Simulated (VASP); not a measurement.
Level of theory: PBE GGA, VASP's PBE PAW potentials (set 64) (plane waves; VASP).

A VASP calculation is set up with these files.

**INCAR**
```
LREAL = Auto   ! projection in real space or not
EDIFF = 1E-6
ISMEAR = 0   ! Gaussian
LASPH = .TRUE.   ! aspherical one-centre terms
SYSTEM = Al3In5As8
LWAVE = .FALSE.
IBRION = 2
SIGMA = 0.05
ISIF = 3
NELM = 100   ! most electronic steps
LMAXMIX = 4
LCHARG = .FALSE.
ALGO = Normal   ! blocked Davidson
GGA = PE
NSW = 60
EDIFFG = -0.02   ! ionic stop
PREC = Accurate
ENCUT = 400   ! plane-wave cut-off (eV)
```

File POSCAR:
```
Al3In5As8
1
   -0.0017870142     6.0087263592     6.0087263592
    6.0069393451     0.0000000000     6.0069393451
    6.0069393451     6.0069393451     0.0000000000
Al As In
3 8 5
Direct
  0.0001903873   0.0002188221   0.9997953953
  0.0001903873   0.4997953953   0.9997953953
  0.0001903873   0.4997953953   0.5002188221
  0.1141529682   0.1357973304   0.1142523711
  0.1141529682   0.1357973304   0.6357973304
  0.1097917940   0.6300694020   0.1300694020
  0.1141529682   0.6142523711   0.6357973304
  0.6416396730   0.1193558387   0.1195022442
  0.6247641471   0.1250786176   0.6250786176
  0.6416396730   0.6195022442   0.1195022442
  0.6416396730   0.6195022442   0.6193558387
  0.0014099072   0.9995300309   0.4995300309
  0.4989926644   0.9999061869   0.0011949619
  0.4989926644   0.9999061869   0.4999061869
  0.4991070733   0.5002976422   0.0002976422
  0.4989926644   0.5011949619   0.4999061869
```

File KPOINTS:
```
Automatic mesh
0
Gamma
3 3 3
0 0 0
```

POTCAR, in this order: Al As In_d (PBE.64 set). Program: vasp_std.

The run wrote:

### OSZICAR
```
       N       E                     dE             d eps       ncg     rms          rms(c)
DAV:   1     0.922146993486E+03    0.92215E+03   -0.41124E+04   816   0.139E+03
DAV:   2     0.683272283993E+02   -0.85382E+03   -0.82286E+03   848   0.373E+02
DAV:   3    -0.604188394583E+02   -0.12875E+03   -0.12447E+03   992   0.169E+02
DAV:   4    -0.679589622738E+02   -0.75401E+01   -0.74724E+01   968   0.407E+01
DAV:   5    -0.683172389257E+02   -0.35828E+00   -0.35765E+00  1152   0.859E+00    0.120E+01
DAV:   6    -0.664129701047E+02    0.19043E+01   -0.39605E+00  1096   0.149E+01    0.651E+00
DAV:   7    -0.662585483110E+02    0.15442E+00   -0.21268E+00  1264   0.500E+00    0.195E+00
DAV:   8    -0.662514378263E+02    0.71105E-02   -0.21195E-01  1156   0.313E+00    0.138E+00
DAV:   9    -0.662579457038E+02   -0.65079E-02   -0.28111E-02  1132   0.138E+00    0.393E-01
DAV:  10    -0.662587104498E+02   -0.76475E-03   -0.99072E-03  1116   0.787E-01    0.125E-01
DAV:  11    -0.662592503844E+02   -0.53993E-03   -0.14027E-03  1032   0.149E-01    0.666E-02
DAV:  12    -0.662593536341E+02   -0.10325E-03   -0.19652E-04  1144   0.706E-02    0.158E-02
DAV:  13    -0.662593574738E+02   -0.38397E-05   -0.16696E-05   976   0.229E-02    0.887E-03
DAV:  14    -0.662593588169E+02   -0.13432E-05   -0.85921E-06   772   0.949E-03    0.403E-03
DAV:  15    -0.662593588348E+02   -0.17841E-07   -0.67168E-07   564   0.586E-03
   1 F= -.66259359E+02 E0= -.66259301E+02  d E =-.662594E+02
       N       E                     dE             d eps       ncg     rms          rms(c)
DAV:   1    -0.662650980333E+02   -0.57392E-02   -0.24061E-01  1092   0.390E+00    0.499E-01
DAV:   2    -0.662607262162E+02    0.43718E-02   -0.18669E-02  1100   0.122E+00    0.183E-01
DAV:   3    -0.662599148192E+02    0.81140E-03   -0.38341E-03  1136   0.540E-01    0.101E-01
DAV:   4    -0.662599106103E+02    0.42089E-05   -0.23428E-04   984   0.798E-02    0.810E-02
DAV:   5    -0.662598711684E+02    0.39442E-04   -0.30113E-05  1164   0.307E-02    0.294E-02
DAV:   6    -0.662598606511E+02    0.10517E-04   -0.75586E-06   988   0.188E-02    0.951E-03
DAV:   7    -0.662598606040E+02    0.47061E-07   -0.15000E-06   524   0.987E-03
   2 F= -.66259861E+02 E0= -.66259753E+02  d E =-.501769E-03
```

**OUTCAR**
```
------------------------ aborting loop because EDIFF is reached ----------------------------------------
  FORCE on cell =-STRESS in cart. coord.  units (eV):
  Direction    XX          YY          ZZ          XY          YZ          ZX
  --------------------------------------------------------------------------------------
  Total       -0.1131186     -0.1131186     -0.1131186     -0.0195237      0.0195237     -0.0195237
  in kB       -0.4167803     -0.4167803     -0.4167803     -0.0719341      0.0719341     -0.0719341
  external PRESSURE =      -0.4167803 kB  Pullay stress =       0.0000000 kB
  volume of cell :      434.85
      direct lattice vectors                 reciprocal lattice vectors
    -0.001149945  6.013730100  6.013730100    -0.083135124  0.083135124  0.083135124
     6.012580155 -0.000000000  6.012580155     0.083151024 -0.083151024  0.083166925
     6.012580155  6.012580155 -0.000000000     0.083151024  0.083166925 -0.083151024
 POSITION                                       TOTAL-FORCE (eV/Angst)
 -----------------------------------------------------------------------------------
      6.01221      6.01295      0.00223        -0.005590      0.005590     -0.000169
      9.01664      6.01295      3.00666         0.000169      0.005590      0.005590
      6.01221      3.00852      3.00666        -0.005590     -0.000169      0.005590
      1.50335      1.37418      1.50294         0.003094      0.012119     -0.003094
      4.63840      4.50923      1.50294        -0.012119     -0.003094     -0.003094
      4.57041      1.44217      4.44846         0.003214     -0.003214     -0.003214
      7.51593      4.50923      4.38047         0.003094     -0.003094      0.012119
      1.43503      4.57755      4.57681        -0.001232      0.001232      0.005986
      4.50975      7.51541      4.50912         0.003085     -0.003085     -0.003085
      4.44207      4.57755      7.58384        -0.005986      0.001232      0.001232
      7.44761      7.58310      7.58384        -0.001232      0.005986      0.001232
      9.01231      3.01285      6.01914        -0.005457      0.005457      0.005457
      6.02002      3.00807      9.01143         0.011051      0.002060     -0.011051
      9.01709      6.00514      9.01143        -0.002060     -0.011051     -0.011051
      3.00990      3.00268      6.00897         0.004508     -0.004508     -0.004508
      6.02002      6.00514      6.01436         0.011051     -0.011051      0.002060
 -----------------------------------------------------------------------------------
    total drift:                               -0.040263      0.040265      0.040264
  FREE ENERGIE OF THE ION-ELECTRON SYSTEM (eV)
  ---------------------------------------------------
  free  energy   TOTEN  =       -66.2598606040 eV

  energy  without entropy=      -66.2596455557  energy(sigma->0) =      -66.25975308

 reached required accuracy - stopping structural energy minimisation
```
(Selected blocks of OUTCAR.)

File CONTCAR:
```
Al3In5As8
   1.00000000000000
    -0.0011499453319199    6.0137301003449544    6.0137301003449544
     6.0125801551132465   -0.0000000000000390    6.0125801551131683
     6.0125801551132465    6.0125801551131683   -0.0000000000000390
  Al              As              In
     3     8     5
Direct
     0.0002471345282933    0.0001242306071328    0.9998143174322869
     0.0002471345282933    0.4998143174322869    0.9998143174322869
     0.0002471345282933    0.4998143174322869    0.5001242306071328
     0.1142088178637792    0.1357351389968340    0.1143209042425617
     0.1142088178637792    0.1357351389968340    0.6357351389968340
     0.1097571518411957    0.6300809493862657    0.1300809493862657
     0.1142088178637792    0.6143209042425617    0.6357351389968340
     0.6417465819023332    0.1193355225922918    0.1194589478026884
     0.6247425562572739    0.1250858145475795    0.6250858145475795
     0.6417465819023332    0.6194589478026884    0.1194589478026884
     0.6417465819023332    0.6194589478026884    0.6193355225922917
     0.0016367285586927    0.9994544237804328    0.4994544237804328
     0.4987669070096816    0.9998998825346774    0.0014333280209582
     0.4987669070096816    0.9998998825346774    0.4998998825346775
     0.4989552397305953    0.5003482533898057    0.0003482533898057
     0.4987669070096816    0.5014333280209582    0.4998998825346775
```

**OUTCAR**
```
 val. band max:        3.8874350490   @ k =   0.0000   0.0000   0.0000

 cond. band min:       4.0490753243   @ k =   0.0000   0.0000   0.0000


 Fermi energy:         3.9729160156

 k-point     1 :       0.0000    0.0000    0.0000
  band No.  band energies     occupation
      1     -10.4982      2.00000
      2     -10.4415      2.00000
      3     -10.4415      2.00000
      4     -10.3776      2.00000
      5     -10.3769      2.00000
      6     -10.3769      2.00000
      7     -10.3205      2.00000
      8     -10.3172      2.00000
      9     -10.3172      2.00000
     10     -10.3054      2.00000
     11     -10.2889      2.00000
     12     -10.2889      2.00000
     13     -10.2713      2.00000
     14     -10.2713      2.00000
     15     -10.2655      2.00000
     16     -10.2551      2.00000
     17     -10.2551      2.00000
     18     -10.2333      2.00000
     19     -10.2333      2.00000
     20     -10.2191      2.00000
     21     -10.2161      2.00000
     22     -10.2161      2.00000
     23     -10.1976      2.00000
     24     -10.1903      2.00000
     25     -10.1903      2.00000
     26      -7.7258      2.00000
     27      -6.4741      2.00000
     28      -6.4135      2.00000
     29      -6.4135      2.00000
     30      -6.4134      2.00000
     31      -5.9209      2.00000
     32      -5.9209      2.00000
     33      -5.8593      2.00000
     34      -1.6988      2.00000
     35      -1.6970      2.00000
     36      -1.6970      2.00000
     37      -1.6670      2.00000
     38      -1.6152      2.00000
     39      -1.5448      2.00000
     40      -1.5448      2.00000
     41       1.5909      2.00000
     42       1.6375      2.00000
     43       1.6375      2.00000
     44       1.6981      2.00000
     45       1.6981      2.00000
     46       1.7460      2.00000
     47       2.8036      2.00000
     48       2.8036      2.00000
     49       2.8651      2.00000
     50       2.8651      2.00000
     51       2.9532      2.00000
...
```

Unless said otherwise, spin-orbit coupling is left out, though it shifts the bands of the heavy elements here.
